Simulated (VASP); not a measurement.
These are PBEsol GGA, VASP's PBE PAW potentials (set 64) (plane waves; VASP 6.6.1) values and carry that method's errors.

The input files of a VASP run:

File POSCAR:
```
HgO
13.6894260
  0.5000000000   0.0000000000   0.0000000000
  0.0000000000   0.4154838194   0.0000000000
  0.0000000000   0.0000000000   0.2677014361
Hg O
4 4
Direct
  0.6150200000   0.7500000000   0.7461600000
  0.3849800000   0.2500000000   0.2538400000
  0.8849800000   0.2500000000   0.2461600000
  0.1150200000   0.7500000000   0.7538400000
  0.8631500000   0.7500000000   0.0824600000
  0.1368500000   0.2500000000   0.9175400000
  0.6368500000   0.2500000000   0.5824600000
  0.3631500000   0.7500000000   0.4175400000
```

### INCAR
```
! general
SYSTEM  = HgO
PREC    = Accurate
ENCUT   = 400   ! plane-wave cut-off (eV)
LREAL   = .FALSE.   ! projection in real space or not
LASPH   = .TRUE.

! electronic loop
EDIFF   = 1E-6   ! SCF stop (eV)
NELM    = 100   ! most electronic steps
ALGO    = Normal   ! blocked Davidson
LMAXMIX = 6

! smearing
ISMEAR  = 0
SIGMA   = 0.01   ! width (eV)

! functional
GGA     = PS   ! PBEsol

! ions
ISIF    = 2   ! forces and stress, cell fixed

! output
LWAVE   = .FALSE.
LCHARG  = .FALSE.
```

### KPOINTS
```
Automatic mesh
0
Gamma
3 3 5
0 0 0
```

POTCAR, in this order: Hg O (PBE.64 set). Program: vasp_std.

What VASP printed:

### OUTCAR
```
 ion  position               nearest neighbor table
   1  0.615  0.750  0.746-   5 2.10   8 2.10   7 2.91   7 2.91   4 3.42   4 3.42   2 3.72   2 3.72
                             2 3.75   2 3.75   3 3.85   3 3.85   3 3.85   3 3.85
   2  0.385  0.250  0.254-   6 2.10   7 2.10   8 2.91   8 2.91   3 3.42   3 3.42   1 3.72   1 3.72
                             1 3.75   1 3.75   4 3.85   4 3.85   4 3.85   4 3.85
   3  0.885  0.250  0.246-   7 2.10   6 2.10   5 2.91   5 2.91   2 3.42   2 3.42   4 3.72   4 3.72
                             4 3.75   4 3.75   1 3.85   1 3.85   1 3.85   1 3.85
   4  0.115  0.750  0.754-   8 2.10   5 2.10   6 2.91   6 2.91   1 3.42   1 3.42   3 3.72   3 3.72
                             3 3.75   3 3.75   2 3.85   2 3.85   2 3.85   2 3.85
   5  0.863  0.750  0.082-   1 2.10   4 2.10   3 2.91   3 2.91
   6  0.137  0.250  0.918-   2 2.10   3 2.10   4 2.91   4 2.91
   7  0.637  0.250  0.582-   3 2.10   2 2.10   1 2.91   1 2.91
   8  0.363  0.750  0.418-   4 2.10   1 2.10   2 2.91   2 2.91
  LATTYP: Found a simple orthorhombic cell.
 ALAT       =     3.6646790000
 B/A-ratio  =     1.5520418023
 C/A-ratio  =     1.8677524007
 Subroutine PRICEL returns:
 Original cell was already a primitive cell.
 Subroutine GETGRP returns: Found  8 space group operations
The static configuration has the point symmetry S_2 .
 The point group associated with its full space group is D_2h.
The dynamic configuration has the point symmetry S_2 .
 Subroutine INISYM returns: Found  8 space group operations
 Subroutine IBZKPT returns following result:
 Found     12 irreducible k-points:

 Following reciprocal coordinates:
            Coordinates               Weight
  0.000000  0.000000  0.000000      1.000000
  0.333333  0.000000  0.000000      2.000000
  0.000000  0.333333  0.000000      2.000000
  0.333333  0.333333  0.000000      4.000000
  0.000000  0.000000  0.200000      2.000000
  0.333333  0.000000  0.200000      4.000000
  0.000000  0.333333  0.200000      4.000000
  0.333333  0.333333  0.200000      8.000000
  0.000000  0.000000  0.400000      2.000000
  0.333333  0.000000  0.400000      4.000000
  0.000000  0.333333  0.400000      4.000000
  0.333333  0.333333  0.400000      8.000000
   k-points           NKPTS =     12   k-points in BZ     NKDIM =     12   number of bands    NBANDS=     43
   number of dos      NEDOS =    301   number of ions     NIONS =      8
   total plane-waves  NPLWV =  46080
   dimension x,y,z NGX =    48 NGY =   40 NGZ =   24
   dimension x,y,z NGXF=    96 NGYF=   80 NGZF=   48
   ions per type =               4   4
   PREC   = accura    normal or accurate (medium, high low for compatibility)
   ISTART =      0    job   : 0-new  1-cont  2-samecut
   ICHARG =      2    charge: 1-file 2-atom 10-const
   ISPIN  =      1    spin polarized calculation?
   LNONCOLLINEAR =      F non collinear calculations
   LSORBIT =      F    spin-orbit coupling
   INIWAV =      1    electr: 0-lowe 1-rand  2-diag
   ENCUT  =  400.0 eV  29.40 Ry    5.42 a.u.  11.16  9.28  5.98*2*pi/ulx,y,z
   NELM   =    100;   NELMIN=  2; NELMDL= -5     # of ELM steps
   EDIFF  = 0.1E-05   stopping-criterion for ELM
   LREAL  =      F    real-space projection
   NLSPLINE    = F    spline interpolate recip. space projectors
   LMAXMIX     =    6 max onsite mixed and CHGCAR
   VOSKOWN=      0    Vosko Wilk Nusair interpolation
   EDIFFG = 0.1E-04   stopping-criterion for IOM
   NSW    =      0    number of steps for IOM
   NBLOCK =      1;   KBLOCK =      1    inner block; outer block
   IBRION =     -1    ionic relax: 0-MD 1-quasi-New 2-CG
   NFREE  =      0    steps in history (QN), initial steepest desc. (CG)
   ISIF   =      2    stress and relaxation
   ISYM   =      2    0-nonsym 1-usesym 2-fastsym
   TEIN   =    0.0    initial temperature
   TEBEG  =    0.0;   TEEND  =   0.0 temperature during run
   SMASS  =  -3.00    Nose mass-parameter (am)
   PSTRESS=    0.0 pullay stress
   NELECT =      72.0000    total number of electrons
   EFERMI =   0.00;   METHOD = LEGACY
   ISMEAR =     0;   SIGMA  =   0.01  broadening in eV -4-tet -1-fermi 0-gaus
...
```

File OSZICAR:
```
       N       E                     dE             d eps       ncg     rms          rms(c)
DAV:   1     0.546832235749E+03    0.54683E+03   -0.32996E+04  1032   0.132E+03
DAV:   2     0.916481453029E+01   -0.53767E+03   -0.52079E+03  1125   0.382E+02
DAV:   3    -0.312605253105E+02   -0.40425E+02   -0.39965E+02  1223   0.103E+02
DAV:   4    -0.319283901654E+02   -0.66786E+00   -0.66474E+00  1148   0.136E+01
DAV:   5    -0.319347822762E+02   -0.63921E-02   -0.63887E-02  1135   0.129E+00    0.236E+01
DAV:   6    -0.258009415904E+02    0.61338E+01   -0.29164E+01  1486   0.518E+01    0.168E+01
DAV:   7    -0.255547209645E+02    0.24622E+00   -0.38954E+00  1054   0.125E+01    0.100E+01
DAV:   8    -0.255122465736E+02    0.42474E-01   -0.17133E+00  1109   0.663E+00    0.259E+00
DAV:   9    -0.254064531504E+02    0.10579E+00   -0.31510E-01  1407   0.358E+00    0.612E-01
DAV:  10    -0.254077902685E+02   -0.13371E-02   -0.43466E-02  1058   0.108E+00    0.238E-01
DAV:  11    -0.254077872387E+02    0.30298E-05   -0.25837E-03  1221   0.244E-01    0.104E-01
DAV:  12    -0.254077894766E+02   -0.22379E-05   -0.39255E-04  1175   0.119E-01    0.245E-02
DAV:  13    -0.254077940983E+02   -0.46217E-05   -0.24923E-05  1106   0.281E-02    0.709E-03
DAV:  14    -0.254077950983E+02   -0.10000E-05   -0.21385E-06   865   0.734E-03    0.225E-03
DAV:  15    -0.254077950272E+02    0.71112E-07   -0.11996E-07   570   0.208E-03
   1 F= -.25407795E+02 E0= -.25407795E+02  d E =-.386307E-21
```

### OUTCAR
```
------------------------ aborting loop because EDIFF is reached ----------------------------------------
  FORCE on cell =-STRESS in cart. coord.  units (eV):
  Direction    XX          YY          ZZ          XY          YZ          ZX
  --------------------------------------------------------------------------------------
  Total      -11.9764540     -5.9345664     -8.2959795      0.0000000     -0.0000000      0.0000000
  in kB     -134.4956683    -66.6452252    -93.1639115      0.0000000     -0.0000000      0.0000000
  external PRESSURE =     -98.1016017 kB  Pullay stress =       0.0000000 kB
  volume of cell :      142.67
      direct lattice vectors                 reciprocal lattice vectors
     6.844713000  0.000000000  0.000000000     0.146098164  0.000000000  0.000000000
     0.000000000  5.687735000  0.000000000     0.000000000  0.175816911  0.000000000
     0.000000000  0.000000000  3.664679000     0.000000000  0.000000000  0.272875196
 POSITION                                       TOTAL-FORCE (eV/Angst)
 -----------------------------------------------------------------------------------
      4.20964      4.26580      2.73444         0.019133      0.000000     -0.040102
      2.63508      1.42193      0.93024        -0.019133      0.000000      0.040102
      6.05743      1.42193      0.90210        -0.019133     -0.000000     -0.040102
      0.78728      4.26580      2.76258         0.019133     -0.000000      0.040102
      5.90801      4.26580      0.30219         0.010464      0.000000     -0.617015
      0.93670      1.42193      3.36249        -0.010464     -0.000000      0.617015
      4.35906      1.42193      2.13453        -0.010464     -0.000000     -0.617015
      2.48566      4.26580      1.53015         0.010464      0.000000      0.617015
 -----------------------------------------------------------------------------------
    total drift:                                0.000000     -0.000000      0.000000
  FREE ENERGIE OF THE ION-ELECTRON SYSTEM (eV)
  ---------------------------------------------------
  free  energy   TOTEN  =       -25.4077950272 eV

  energy  without entropy=      -25.4077950272  energy(sigma->0) =      -25.40779503
```
(Selected blocks of OUTCAR.)

File OUTCAR:
```
 val. band max:        0.2099809976   @ k =   0.0000   0.3333   0.2000

 cond. band min:       1.3214649820   @ k =   0.0000   0.0000   0.0000


 Fermi energy:         0.2745623489

 k-point     1 :       0.0000    0.0000    0.0000
  band No.  band energies     occupation
      1     -16.9193      2.00000
      2     -16.6760      2.00000
      3     -16.1728      2.00000
      4     -16.1680      2.00000
      5      -6.8858      2.00000
      6      -6.8231      2.00000
      7      -6.1110      2.00000
      8      -6.0186      2.00000
      9      -5.5754      2.00000
     10      -5.5251      2.00000
     11      -5.1287      2.00000
     12      -5.1272      2.00000
     13      -5.0128      2.00000
     14      -5.0008      2.00000
     15      -4.8793      2.00000
     16      -4.8745      2.00000
     17      -4.7506      2.00000
     18      -4.6731      2.00000
     19      -4.6352      2.00000
     20      -4.5511      2.00000
     21      -4.4647      2.00000
     22      -4.4504      2.00000
     23      -4.4383      2.00000
     24      -4.2266      2.00000
     25      -2.8677      2.00000
     26      -2.8002      2.00000
     27      -2.5705      2.00000
     28      -2.2588      2.00000
     29      -1.9364      2.00000
     30      -1.8230      2.00000
     31      -1.4284      2.00000
     32      -1.2868      2.00000
     33      -0.7034      2.00000
     34      -0.5786      2.00000
     35      -0.3939      2.00000
     36      -0.3316      2.00000
     37       1.3215      0.00000
     38       2.6905      0.00000
     39       4.5628      0.00000
     40       4.7199      0.00000
     41       6.1494      0.00000
     42       6.1999      0.00000
     43       6.8577      0.00000

 k-point     2 :       0.3333    0.0000    0.0000
  band No.  band energies     occupation
      1     -16.7619      2.00000
      2     -16.5440      2.00000
      3     -16.4089      2.00000
      4     -16.2729      2.00000
      5      -6.3832      2.00000
...
```

At this cut-off the stress carries a Pulay error, which pulls relaxed volumes low. Unless said otherwise, spin-orbit coupling is left out, though it shifts the bands of the heavy elements here.

The structure comes from a computed database's HgO entry (Pnma); how it stands against other phases isn't given here. The cell was not relaxed at this level.
